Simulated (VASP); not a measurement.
A convergence study with VASP on Sn (beta): one setting is varied, all else stays as given below, so the limit is that of these other settings. The cell's lengths are 1 % over those of the tabulated start and one atom is moved, so it is off equilibrium.

```
Sn
1.0
   -2.94415     2.94415     1.60590
    2.94415    -2.94415     1.60590
    2.94415     2.94415    -1.60590
Sn
2
Direct
  0.25000   0.75000   0.50000
  0.00000   0.01029   0.01029
```

Computed with PBE GGA, VASP's PBE PAW potentials (set 64) (plane waves; VASP). The tightest run used: 1000 eV cut-off, 14×14×14 Γ-centred mesh, first-order Methfessel-Paxton smearing of 0.10 eV, potentials Sn_d.

The reference is ENCUT = 1000, which took about 20 core-minutes. The timings are rough (shared machines, no repeats); factors under 2 mean little.

Problem. Of the settings ENCUT = 150; ENCUT = 200; ENCUT = 250; ENCUT = 300; ENCUT = 350; ENCUT = 400; ENCUT = 450; ENCUT = 500; ENCUT = 550; ENCUT = 600; ENCUT = 650; ENCUT = 700; ENCUT = 750; ENCUT = 800; ENCUT = 850; ENCUT = 1000, which is the lowest that keeps the difference from the reference in E (eV/atom) within 0.01 from there on, and what does it cost?

Solution. ENCUT = 250; its cost over the reference is about 1/9.
```csv
setting,difference in E (eV/atom),cost over the reference
ENCUT = 150,3.8771,about 1/20
ENCUT = 200,0.1077,about 1/10
ENCUT = 250,0.0003,about 1/9
ENCUT = 300,0.0002,about 1/5
ENCUT = 350,0.0012,about 1/5
ENCUT = 400,0.0000,about 1/3
ENCUT = 450,0.0003,about 1/4
ENCUT = 500,0.0001,about 1/2
ENCUT = 550,0.0000,about 1/2
ENCUT = 600,0.0001,about 1/2
ENCUT = 650,0.0001,within a factor of 2
ENCUT = 700,0.0001,within a factor of 2
ENCUT = 750,0.0001,within a factor of 2
ENCUT = 800,0.0001,within a factor of 2
ENCUT = 850,0.0000,within a factor of 2
ENCUT = 1000,0.0000,reference
```

Left out are rungs that failed or repeat a setting and relaxations that didn't move; long series are thinned to 24 rows.

The compound is Sn in the beta structure. The cell was not relaxed at this level, it is distorted from the ideal structure.
